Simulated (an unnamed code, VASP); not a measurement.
# RbW (linear W-Rb chain) in two plane-wave programs

One calculation is typed for both programs; each brings its own data sets. How far apart do they land? The structure shown is the end of the unnamed-code relaxation below.

Main program and level: unnamed code; plane waves, with VASP 6.6.1 beside it; PBE.

## Step 1: Starting point

The cell holds 2 atoms: 1 W and 1 Rb. Its edges and angles: a = 7.500 Å, b = 7.500 Å, c = 6.987 Å, α = 90.0°, β = 90.0°, γ = 90.0°. Vacuum lies along a and b. The structure's axis is c.

## Step 2: unnamed code: relaxation, PBE

The unnamed code runs on its default PAW (the set named soft_2) files.

This run makes the geometry at which the two programs are then compared.

Input file input.yaml:

```yaml
crystal:
  lattice:
    - [7.5, 0.0, 0.0]
    - [0.0, 7.5, 0.0]
    - [0.0, 0.0, 7.4108]
  atoms:
    - { symbol: W, position: [0.5, 0.5, 0.0], spin: 2.0 }
    - { symbol: Rb, position: [0.5, 0.5, 0.5], spin: 0.5 }
magnetization:
  spin_polarized: true
kpoints:
  mp_grid: { grid: [1, 1, 11] }
scf:
  occupations: { method: fermi_dirac, width: 0.05 }
hamiltonian:
  xc: pbe
relax:
  cell: { fix: [a, b, alpha, beta, gamma] }
  max_steps: 60
```

Started as:

```bash
> dft run input.yaml --threads 4 --pin off --max-ram 8192MiB --backend cpu --events-out ev --progress --plain --runs-dir out
```

Numbers of over 12 decimals in the logs are rounded to 6 here.

The log of the run:

```text
Engine: dft, x86_64-unknown-linux-gnu
Pseudopotentials: kind: paw
Pseudopotential: W, paw, valence charge 14, recommended cutoff 420 eV (normal), W.paw
Pseudopotential: Rb, paw, valence charge 9, recommended cutoff 420 eV (normal), Rb.paw
Functional definition: PBE
  parameter kappa = 0.804
  parameter beta = 0.066725
  exchange = pbe_x(kappa = kappa, mu = beta*pi^2/3)
  correlation = pbe_c(beta = beta)
Crystal: 2 atoms, lattice volume = 416.858 Å³
Basis set: ecut = 420 eV, 8193 PW (Γ), exchange–correlation on 108×108×100 points (8 copies of the dense FFT grid, shifted against one another)
Bands: 17, of which v1, the nominal top of the filled ones, is band 12 counted from 1 (11 counted from 0)
Symmetry: 16 space group operations
Space group: P4/mmm (ITA 123), of the structure as read, at distance tolerance 7.5e-5 Å
Magnetic group: BNS 123.339 (UNI 999), of the structure as read, at distance tolerance 7.5e-5 Å
k-points: 6 of 11
Non-local potential: W, projectors of the file, l = 0: 3, l = 1: 2, l = 2: 2, l = 3: 1
Non-local potential: Rb, projectors of the file, l = 0: 3, l = 1: 2, l = 2: 2
PAW form: soft (Blöchl's): semilocal exchange-correlation on the pseudo side does not see the compensation charge
PAW one-centre angular grid: W, 590 points (default); XC on 64 Gauss nodes
PAW one-centre angular grid: Rb, 110 points (default); XC on 64 Gauss nodes
Initial density: superposition of atomic densities (neutral atoms: chi_scale 0, normalization atom)
Starting moments: Σ|m| = 2.5 μB on 2 of 2 sites
Initial wavefunctions: pseudopotential atomic-orbital guess
Functional: x = pbe(κ = 0.804, μ = 0.219515), c = pbe(β = 0.066725)
SCF iter   1: F=—  HF=-13642.486209 eV  |F-HF|=—  |Δ(HF+E_count)|=         —  Δρ=2.11e-2 (↑2.11e-2 ↓9.87e-3)  dr2=2.55e0  dr2_m=8.96e-1  M=4.286 μB ∫|m|=4.288 μB  β_m=0.30  ethr=3.10e-3  ⟨swp⟩=6.0  Hψ=1086  notcnv=0
Mixer restart at iter 1: flushing history
preconditioner: auto → LDOS  [metal: Δε(μ)=0.100 eV  Ē_g=1.816 eV  σ=0.050 eV  W_gap=0.44  n_scr=30 (ndim 8)  ℏωp=4.8 eV  f_vac=0.525  D(μ)=12.41/eV (n_scr^D=80)]
spin=Collinear: LDOS preconditioning applied to the charge; magnetization (m = ρ↑ − ρ↓) channel mixes plain (no charge-response kernel on spin).
SCF iter   2: F=—  HF=-13642.961098 eV  |F-HF|=—  |Δ(HF+E_count)|=   4.75e-1  Δρ=1.43e-2 (↑1.43e-2 ↓7.07e-3)  dr2=1.18e0  dr2_m=4.24e-1  M=4.368 μB ∫|m|=4.370 μB  β_m=0.62  ethr=3.10e-3  ⟨swp⟩=2.9  Hψ=417  notcnv=0
SCF iter   3: F=—  HF=-13644.692658 eV  |F-HF|=—  |Δ(HF+E_count)|=    1.73e0  Δρ=4.25e-3 (↑4.25e-3 ↓3.56e-3)  dr2=5.15e-2  dr2_m=5.04e-2  M=5.000 μB ∫|m|=5.012 μB  β_m=0.70  ethr=3.10e-3  ⟨swp⟩=3.2  Hψ=348  notcnv=0
SCF iter   4: F=—  HF=-13644.871326 eV  |F-HF|=—  |Δ(HF+E_count)|=         —  Δρ=1.53e-3 (↑1.53e-3 ↓1.20e-3)  dr2=8.11e-3  dr2_m=6.16e-3  M=5.000 μB ∫|m|=5.042 μB  β_m=0.70  ethr=2.24e-4  ⟨swp⟩=4.0  Hψ=510  notcnv=0  defer=2
Mixer restart at iter 4: flushing history
SCF iter   5: F=—  HF=-13644.881648 eV  |F-HF|=—  |Δ(HF+E_count)|=   1.03e-2  Δρ=5.16e-4 (↑5.16e-4 ↓3.60e-4)  dr2=4.58e-4  dr2_m=6.41e-4  M=5.000 μB ∫|m|=5.045 μB  β_m=0.79  ethr=3.53e-5  ⟨swp⟩=2.5  Hψ=386  notcnv=0  defer=8
SCF iter   6: F=—  HF=-13644.883751 eV  |F-HF|=—  |Δ(HF+E_count)|=   2.10e-3  Δρ=1.11e-4 (↑1.11e-4 ↓8.68e-5)  dr2=3.88e-5  dr2_m=2.33e-5  M=5.000 μB ∫|m|=5.049 μB  β_m=0.88  ethr=1.99e-6  ⟨swp⟩=2.2  Hψ=386  notcnv=0  defer=10
SCF iter   7: F=—  HF=-13644.883973 eV  |F-HF|=—  |Δ(HF+E_count)|=   2.22e-4  Δρ=1.81e-5 (↑1.81e-5 ↓1.11e-5)  dr2=3.83e-6  dr2_m=5.16e-7  M=5.000 μB ∫|m|=5.050 μB  β_m=0.90  ethr=1.69e-7  ⟨swp⟩=2.7  Hψ=398  notcnv=0  defer=10
SCF iter   8: F=—  HF=-13644.883981 eV  |F-HF|=—  |Δ(HF+E_count)|=   7.55e-6  Δρ=4.27e-6 (↑2.47e-6 ↓4.27e-6)  dr2=2.30e-7  dr2_m=2.34e-8  M=5.000 μB ∫|m|=5.050 μB  β_m=0.95  ethr=1.67e-8  ⟨swp⟩=2.0  Hψ=248  notcnv=0  defer=10
SCF iter   9: F=-13644.883982 eV  HF=-13644.883982 eV  |F-HF|=3.37e-8  |Δ(HF+E_count)|=   7.89e-7  Δρ=2.52e-6 (↑2.52e-6 ↓1.17e-6)  dr2=7.76e-8  dr2_m=6.98e-9  M=5.000 μB ∫|m|=5.050 μB  ethr=4.35e-10  ⟨swp⟩=3.0  Hψ=760  notcnv=0
SCF 1 converged in 9 iterations: F = -13644.883982 eV  dr2 = 7.76e-8
  greatest PAW one-centre occupation: 1.000 electrons in one spin orbital (limit 2), on the W atom at site 0 (counted from 0), in its partial waves of l = 0
relax step   1: F+E_penalty+E_count = -13644.88398153 eV  Δ(F+E_penalty+E_count) = +0.000e0 eV  max|allowed force component| = 4.881e-29 eV/Å  Δτ_max = 0.0000 Å  P = -0.272 GPa  Ω = 416.858 Å³  fix = [a, b, alpha, beta, gamma]  reactions: a -0.160, b -0.160 GPa  (9 SCF iters, dr2 threshold 1.00e-7 eV, accepted)
[...]
relax step   2: F+E_penalty+E_count = -13644.89417140 eV  Δ(F+E_penalty+E_count) = -1.019e-2 eV  max|allowed force component| = 6.508e-30 eV/Å  Δτ_max = 0.0000 Å  P = -0.253 GPa  Ω = 413.363 Å³  energy of the carried Pulay correction = +3.989e-5 eV  fix = [a, b, alpha, beta, gamma]  reactions: a -0.162, b -0.162 GPa  (5 SCF iters, dr2 threshold 2.00e-7 eV, accepted)
[...]
relax step   3: F+E_penalty+E_count = -13644.92196003 eV  Δ(F+E_penalty+E_count) = -2.779e-2 eV  max|allowed force component| = 5.039e-29 eV/Å  Δτ_max = 0.0000 Å  P = -0.107 GPa  Ω = 393.041 Å³  energy of the carried Pulay correction = +2.830e-4 eV  fix = [a, b, alpha, beta, gamma]  reactions: a -0.178, b -0.178 GPa  (7 SCF iters, dr2 threshold 2.00e-7 eV, accepted)
[...]
relax step   4: F+E_penalty+E_count = -13644.92170184 eV  Δ(F+E_penalty+E_count) = +2.582e-4 eV  max|allowed force component| = 5.039e-29 eV/Å  Δτ_max = 0.0000 Å  P = -0.107 GPa  Ω = 393.041 Å³  fix = [a, b, alpha, beta, gamma]  reactions: a -0.178, b -0.178 GPa  stress off target by 3.42e-2 GPa on what of the cell is left free  SCF on the basis re-selected at this cell (its energy is not comparable with the rows above)  (7 SCF iters)
basis re-selected at this cell: Δ(F+E_penalty+E_count) = +2.582e-4 eV, ΔP = -0.000 GPa vs the last step (what re-selecting the basis moved, of the pressure what is left beyond the Pulay correction that the steps carried, after the strain that the cell walked since its last selection, with what the two solves' SCF thresholds leave and, on support functions, any second-order correction that the steps lacked; it is no measure of the basis error at this ecutwfc). The dense FFT grid was sized anew with the basis: this SCF ran on 54×54×48 points, the steps before it on 54×54×50, so part of this shift can come from that change (see relax.cell in the input reference). [rest of the remark cut]
SCF converged after 7 iterations
Magnetization: 5.0000 μB (14.0000 up, 9.0000 down)
Absolute magnetization: 5.0393 μB (∫|ρ↑−ρ↓|, with the PAW one-centre terms)
Spin contamination: 0.0354 ħ² per cell (⟨S²⟩ above its minimum at these occupations)
Per-site moments (μB) at R_I (Å): [(4.050024, 1.441152), (0.038379, 1.441152)]
Free energy (F): -13644.921702 eV
Harris-Foulkes:  -13644.921702 eV  (|F-HF|=7.28e-12)
Internal energy: -13644.921364 eV  (E = F + TS)
E sigma→0 (E₀):  -13644.921533 eV
Entropy (-TS):   -0.000338 eV (-0.169 meV/atom)
Fermi energy:    -0.829028 eV
--- Per-component energies (eV) ---
  E_band       = -528.477310
  E_kinetic    = 637.440312
  E_local      = -3449.354095  (includes V_loc(G=0)·N_el)
  E_nonlocal   = 181.856770
  E_hartree    = 1316.582308
  E_xc         = -391.257428
  E_vxc        = -367.508887  (∫ρ·V_xc dr)
  E_paw        = -11182.466010  (= ΣΔE_a)
  E_vpaw       = -164.076021  (= ΣTr[D̂ρ^β])
  E_aug_tail   = -0.000063  (compensation charges beyond the density's cutoff)
  E_ewald      = -757.723156
  E_smearing   = -0.000338  (= −TS)
  E_closure    = 0.000000  (closes the sum)
  Σ components = -13644.921702   (vs F -13644.921702, Δ=0.00e0)
--- Forces (eV/Å), atoms counted from 1 ---
  atom   1  W      0.00000000     0.00000000     0.00000000
  atom   2  Rb     0.00000000     0.00000000     0.00000000
  max |Σ_I F_I| component: 1.01e-28 eV/Å
--- Stress (GPa, compression-positive) ---
       -0.178274       0.000000       0.000000
        0.000000      -0.178274       0.000000
        0.000000       0.000000       0.034178
  P = ⅓ Tr σ = -0.1075 GPa (-1.075 kbar)
--- Relaxed structure (3 steps of the walk, 3 accepted, 1 SCFs on fresh bases) ---
  F+E_penalty+E_count = -13644.92170184 eV   max|allowed force component| = 5.039e-29 eV/Å   (the final SCF, on the basis selected at the relaxed cell)
  cell:  # Å, volume = 393.0415 Å³
    - [7.5, 0.0, 0.0]
    - [0.0, 7.5, 0.0]
    - [0.0, 0.0, 6.987404]
  atoms:
    - { symbol: W, position: [0.5, 0.5, 0.0] }
    - { symbol: Rb, position: [0.5, 0.5, 0.500000] }
```

Run time: 5.2 s. Hardware: 4 threads of AMD EPYC 9R14 (Zen 4), shared host; peak memory 0.71 GiB.

(Part 1 of 2 ends here.)

[Lines on the potential files, build, host, timing and source positions are cut from VASP's logs without a mark.]

[Logs are printed without paths, hosts, clocks, repeated set-up lines and the standing remarks that a program may print on its own settings, such as how far it seeks lower states.]

[Hosts, paths, dates, database ids (printed as entryN), source tags and the programs' standing remarks are cut or masked in the printed files.]

[VASP runs that did not converge can be left out without a line of their own.]
